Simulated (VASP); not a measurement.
OSZICAR of a VASP run on BaSnO$_{3}$ (cubic perovskite):

**OSZICAR**
```
...
RMM:  24    -0.103555677397E+01   -0.19996E-04    0.23166E-05  4753   0.417E-03    0.340E-04
RMM:  25    -0.103556324786E+01   -0.64739E-05    0.11979E-05  4630   0.373E-03    0.239E-04
RMM:  26    -0.103556376955E+01   -0.52168E-06    0.32666E-05  4430   0.350E-03    0.274E-04
RMM:  27    -0.103556638461E+01   -0.26151E-05    0.11078E-05  4545   0.330E-03    0.235E-04
RMM:  28    -0.103556768625E+01   -0.13016E-05    0.29471E-05  4460   0.313E-03    0.226E-04
RMM:  29    -0.103556773069E+01   -0.44437E-07    0.16784E-06  4358   0.300E-03    0.250E-04
 Linear response to external field, progress :
  Direction:   3
       N       E                     dE             d eps       ncg     rms          rms(c)
RMM:   1    -0.483244990572E+00   -0.48324E+00   -0.92825E-02  2839   0.873E+00
RMM:   2    -0.988613158645E+00   -0.50537E+00   -0.25936E-01  3934   0.196E+00    0.145E+00
RMM:   3    -0.985003399454E+00    0.36098E-02   -0.54329E-02  3717   0.100E+00    0.848E-01
RMM:   4    -0.101984082079E+01   -0.34837E-01   -0.30113E-02  3752   0.896E-01    0.182E-01
RMM:   5    -0.103252705682E+01   -0.12686E-01   -0.10042E-02  4053   0.363E-01    0.307E-02
RMM:   6    -0.103358394948E+01   -0.10569E-02   -0.31325E-03  4360   0.143E-01    0.271E-02
RMM:   7    -0.103475729979E+01   -0.11734E-02   -0.13548E-03  4078   0.894E-02    0.141E-02
RMM:   8    -0.103531105076E+01   -0.55375E-03    0.21240E-05  4063   0.595E-02    0.220E-03
RMM:   9    -0.103520807809E+01    0.10297E-03    0.37226E-04  4306   0.373E-02    0.338E-03
RMM:  10    -0.103538456783E+01   -0.17649E-03    0.31564E-04  4436   0.288E-02    0.993E-04
RMM:  11    -0.103543414487E+01   -0.49577E-04    0.77264E-04  4494   0.218E-02    0.820E-04
RMM:  12    -0.103545492400E+01   -0.20779E-04    0.61484E-04  4540   0.180E-02    0.893E-04
RMM:  13    -0.103547992333E+01   -0.24999E-04    0.32096E-04  4445   0.151E-02    0.893E-04
 Linear response DOF=           4
 Linear response progress:
  Degree of freedom:   1/  4
       N       E                     dE             d eps       ncg     rms          rms(c)
RMM:   1    -0.196317260164E+00   -0.19632E+00    0.12861E-01  4175   0.171E+00
RMM:   2    -0.203683005236E+00   -0.73657E-02   -0.37001E-02  3842   0.466E-01    0.820E-02
RMM:   3    -0.203642551845E+00    0.40453E-04   -0.28628E-03  4056   0.177E-01    0.587E-02
RMM:   4    -0.204148063734E+00   -0.50551E-03   -0.44724E-04  4045   0.931E-02    0.148E-02
RMM:   5    -0.204286472765E+00   -0.13841E-03   -0.67585E-05  4269   0.268E-02    0.848E-03
RMM:   6    -0.204420104427E+00   -0.13363E-03   -0.70281E-06  4099   0.133E-02    0.234E-03
RMM:   7    -0.204390639255E+00    0.29465E-04   -0.22161E-06  4233   0.556E-03    0.140E-03
RMM:   8    -0.204410775783E+00   -0.20137E-04   -0.86923E-07  4291   0.270E-03    0.209E-04
RMM:   9    -0.204408680376E+00    0.20954E-05   -0.19751E-07  4473   0.141E-03    0.277E-04
RMM:  10    -0.204409236764E+00   -0.55639E-06   -0.32331E-07  4451   0.104E-03    0.138E-04
RMM:  11    -0.204409624435E+00   -0.38767E-06   -0.14180E-07  4528   0.850E-04    0.958E-05
RMM:  12    -0.204410245668E+00   -0.62123E-06   -0.12326E-07  4594   0.757E-04    0.490E-05
RMM:  13    -0.204410862508E+00   -0.61684E-06   -0.11688E-07  4581   0.713E-04    0.235E-05
RMM:  14    -0.204410679657E+00    0.18285E-06   -0.12576E-07  4611   0.672E-04    0.132E-05
RMM:  15    -0.204410717933E+00   -0.38277E-07   -0.18499E-07  4678   0.654E-04    0.775E-06
RMM:  16    -0.204410719411E+00   -0.14782E-08   -0.85306E-08  4656   0.643E-04    0.106E-05
 Linear response progress:
  Degree of freedom:   2/  4
       N       E                     dE             d eps       ncg     rms          rms(c)
RMM:   1    -0.209507755145E+00   -0.20951E+00    0.23236E+00  2548   0.177E+01
RMM:   2    -0.215919996753E+00   -0.64122E-02   -0.20478E-02  3351   0.939E-01    0.108E-01
RMM:   3    -0.215617628239E+00    0.30237E-03   -0.15573E-03  3803   0.234E-01    0.598E-02
RMM:   4    -0.215198930013E+00    0.41870E-03   -0.19217E-04  3897   0.869E-02    0.282E-02
RMM:   5    -0.215106379162E+00    0.92551E-04   -0.27473E-05  4230   0.310E-02    0.939E-03
RMM:   6    -0.215104421948E+00    0.19572E-05   -0.46391E-06  4295   0.110E-02    0.129E-03
RMM:   7    -0.215112338842E+00   -0.79169E-05   -0.15404E-06  4420   0.408E-03    0.449E-04
RMM:   8    -0.215116733209E+00   -0.43944E-05   -0.12393E-06  4445   0.197E-03    0.156E-04
RMM:   9    -0.215116805820E+00   -0.72611E-07   -0.19939E-06  4559   0.122E-03    0.447E-05
RMM:  10    -0.215116841676E+00   -0.35856E-07   -0.13463E-06  4584   0.923E-04    0.241E-05
RMM:  11    -0.215116835778E+00    0.58983E-08   -0.10246E-06  4612   0.760E-04    0.161E-05
RMM:  12    -0.215116798288E+00    0.37490E-07   -0.87715E-07  4694   0.660E-04    0.578E-06
RMM:  13    -0.215116807230E+00   -0.89429E-08   -0.64974E-07  4765   0.593E-04    0.607E-06
RMM:  14    -0.215116781652E+00    0.25579E-07   -0.61677E-07  4816   0.548E-04    0.122E-05
RMM:  15    -0.215116815478E+00   -0.33826E-07   -0.48022E-07  4833   0.518E-04    0.732E-06
RMM:  16    -0.215116838986E+00   -0.23508E-07   -0.40927E-07  4923   0.493E-04    0.677E-06
RMM:  17    -0.215116861573E+00   -0.22587E-07   -0.34670E-07  4972   0.475E-04    0.456E-06
RMM:  18    -0.215116847872E+00    0.13702E-07   -0.29787E-07  4997   0.461E-04    0.778E-06
RMM:  19    -0.215116859262E+00   -0.11390E-07   -0.24952E-07  5007   0.450E-04    0.547E-06
RMM:  20    -0.215116857715E+00    0.15468E-08   -0.21657E-07  5013   0.441E-04    0.745E-06
RMM:  21    -0.215116854776E+00    0.29388E-08   -0.19870E-07  5012   0.433E-04    0.743E-06
RMM:  22    -0.215116856070E+00   -0.12937E-08   -0.15572E-07  5073   0.427E-04    0.920E-06
RMM:  23    -0.215116859763E+00   -0.36926E-08   -0.14465E-07  5115   0.423E-04    0.844E-06
 Linear response progress:
  Degree of freedom:   3/  4
       N       E                     dE             d eps       ncg     rms          rms(c)
RMM:   1    -0.374373035599E+00   -0.37437E+00    0.25691E-01  6319   0.303E+00
RMM:   2    -0.368860977911E+00    0.55121E-02   -0.11282E-02  5825   0.518E-01    0.126E-01
RMM:   3    -0.370352193838E+00   -0.14912E-02   -0.15649E-03  6029   0.180E-01    0.700E-02
RMM:   4    -0.372225198886E+00   -0.18730E-02   -0.72532E-04  5715   0.136E-01    0.178E-02
RMM:   5    -0.372179896732E+00    0.45302E-04   -0.11491E-04  6578   0.421E-02    0.360E-03
RMM:   6    -0.372207889617E+00   -0.27993E-04   -0.14695E-05  7114   0.143E-02    0.169E-03
RMM:   7    -0.372223431516E+00   -0.15542E-04   -0.10744E-05  7055   0.584E-03    0.714E-04
RMM:   8    -0.372214016851E+00    0.94147E-05    0.78591E-07  7159   0.278E-03    0.156E-04
RMM:   9    -0.372214196408E+00   -0.17956E-06   -0.58720E-06  7430   0.155E-03    0.104E-04
RMM:  10    -0.372213983924E+00    0.21248E-06   -0.69424E-08  7409   0.108E-03    0.544E-05
RMM:  11    -0.372214554482E+00   -0.57056E-06   -0.17752E-06  7402   0.858E-04    0.287E-05
RMM:  12    -0.372214676787E+00   -0.12230E-06   -0.34700E-07  7427   0.738E-04    0.128E-05
RMM:  13    -0.372214741806E+00   -0.65019E-07   -0.73429E-07  7422   0.677E-04    0.876E-06
RMM:  14    -0.372214744318E+00   -0.25117E-08   -0.33341E-07  7422   0.646E-04    0.589E-06
RMM:  15    -0.372214794889E+00   -0.50571E-07   -0.34957E-07  7487   0.631E-04    0.680E-06
RMM:  16    -0.372214761704E+00    0.33185E-07   -0.52568E-07  7471   0.622E-04    0.462E-06
RMM:  17    -0.372214768206E+00   -0.65020E-08   -0.21448E-07  7478   0.616E-04    0.365E-06
RMM:  18    -0.372214766345E+00    0.18606E-08   -0.34269E-07  7430   0.613E-04    0.465E-06
RMM:  19    -0.372214767798E+00   -0.14531E-08   -0.72834E-08  7449   0.611E-04    0.396E-06
 Linear response progress:
  Degree of freedom:   4/  4
       N       E                     dE             d eps       ncg     rms          rms(c)
RMM:   1    -0.373717382888E+00   -0.37372E+00    0.37919E-01  3919   0.339E+00
RMM:   2    -0.365346757139E+00    0.83706E-02   -0.14588E-02  3618   0.688E-01    0.181E-01
RMM:   3    -0.366828484734E+00   -0.14817E-02   -0.21598E-03  3676   0.260E-01    0.928E-02
RMM:   4    -0.368348772969E+00   -0.15203E-02   -0.10381E-03  3686   0.175E-01    0.294E-02
RMM:   5    -0.368342796069E+00    0.59769E-05   -0.60356E-05  3772   0.431E-02    0.215E-03
RMM:   6    -0.368364847567E+00   -0.22051E-04   -0.63005E-06  4148   0.109E-02    0.147E-03
RMM:   7    -0.368352180460E+00    0.12667E-04   -0.10440E-06  4111   0.376E-03    0.462E-04
RMM:   8    -0.368357000391E+00   -0.48199E-05    0.49190E-07  4411   0.160E-03    0.205E-04
RMM:   9    -0.368358045908E+00   -0.10455E-05    0.22330E-07  4459   0.884E-04    0.110E-04
RMM:  10    -0.368357299238E+00    0.74667E-06    0.28282E-07  4519   0.667E-04    0.268E-05
RMM:  11    -0.368357401881E+00   -0.10264E-06   -0.39413E-07  4599   0.584E-04    0.220E-05
RMM:  12    -0.368357387490E+00    0.14391E-07    0.21657E-07  4582   0.556E-04    0.614E-06
RMM:  13    -0.368357403881E+00   -0.16390E-07   -0.36681E-07  4625   0.544E-04    0.100E-05
RMM:  14    -0.368357413991E+00   -0.10111E-07    0.20922E-07  4597   0.537E-04    0.344E-06
RMM:  15    -0.368357411383E+00    0.26078E-08   -0.32526E-07  4612   0.533E-04    0.541E-06
RMM:  16    -0.368357413392E+00   -0.20090E-08    0.19644E-08  4614   0.531E-04    0.271E-06
 Linear response finished
```

Question: Which electronic solver shows in the log?

Answer: The lines are labelled RMM. They belong to the linear-response part of the run, so they don't show which ALGO was set for the ground state. The INCAR had ALGO = Normal.

Question: Did all the linear-response loops that end in this log reach EDIFF = 1E-8?

Answer: No. The run finished, and the loops for the four degrees of freedom ended with energy changes below EDIFF. But the response to the field along direction 3 stopped while the energy still changed by -0.24999E-04, far above it. The field loop before it also ended above EDIFF, though only slightly, at -0.44437E-07. "Linear response finished" is thus no proof of convergence. The level was PBE GGA with plane waves and VASP's PBE PAW potentials (set 64).

The compound is BaSnO3 in the cubic perovskite structure. It was relaxed first, which changed the volume by +5 %.
